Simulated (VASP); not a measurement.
An input for the unnamed code (written as the equivalent of a VASP run, and not itself run):

Unnamed-code input:
```yaml
crystal:
  lattice:
    - [0.0000000, 2.8757105, 2.8757105]
    - [2.8757105, 0.0000000, 2.8757105]
    - [2.8757105, 2.8757105, 0.0000000]
  atoms:
    - { symbol: Sn, position: [0.0000000, 0.0000000, 0.0000000] }
    - { symbol: Sn, position: [0.2500000, 0.2500000, 0.2500000] }
kpoints:
  mp_grid: { grid: [11, 11, 11] }
hamiltonian:
  xc: pbe
  pseudopotentials: { kind: paw }
scf:
  occupations: { method: methfessel_paxton, width: 0.1 }
  max_iter: 100
relax:
  max_steps: 40
  f_tol: 0.02
  cell: { p_target: 45 }
output: { forces: true, stress: true, eigenvalues: true }
```

Problem. Translate this input to VASP (INCAR, KPOINTS, POSCAR, choice of POTCAR).

Solution. This is not unique; one that fits is 
**POSCAR**
```
Sn
1.0
  0.0000000000   2.8757104520   2.8757104520
  2.8757104520   0.0000000000   2.8757104520
  2.8757104520   2.8757104520   0.0000000000
Sn
2
direct
  0.0000000000   0.0000000000   0.0000000000
  0.2500000000   0.2500000000   0.2500000000
```

**KPOINTS**
```
Automatic mesh
0
Gamma
11 11 11
0 0 0
```

INCAR:
```
SYSTEM = Sn
LMAXMIX = 4
NELM = 100
EDIFFG = -0.02   ! ionic stop
LREAL = F
PREC = Accurate
EDIFF = 1E-6   ! SCF stop (eV)
PSTRESS = 450   ! kbar
ALGO = Normal   ! blocked Davidson
ENCUT = 500
GGA = PE   ! PBE
NSW = 40
ISIF = 3   ! ions, shape and volume
IBRION = 2   ! conjugate gradients
LCHARG = F
ISMEAR = 1   ! Methfessel-Paxton
SIGMA = 0.1   ! width (eV)
LASPH = T
LWAVE = F
```

POTCAR, in this order: Sn_d (PBE.64 set). Program: vasp_std.

The two are equivalent in intent, not identical: each code has its own PAW files, so the cut-off isn't converted (ENCUT is set for VASP's; basis.ecutwfc is left out, and the unnamed code then takes the one that its files recommend); the unnamed code stops its SCF on the density residual and VASP on the energy change (EDIFF).

The compound is Sn in the diamond structure, grey tin, stable below 13 °C at ambient pressure only. At 45 GPa this cell is hypothetical, since tin then takes denser structures. It was relaxed first under an external pressure of 45 GPa.
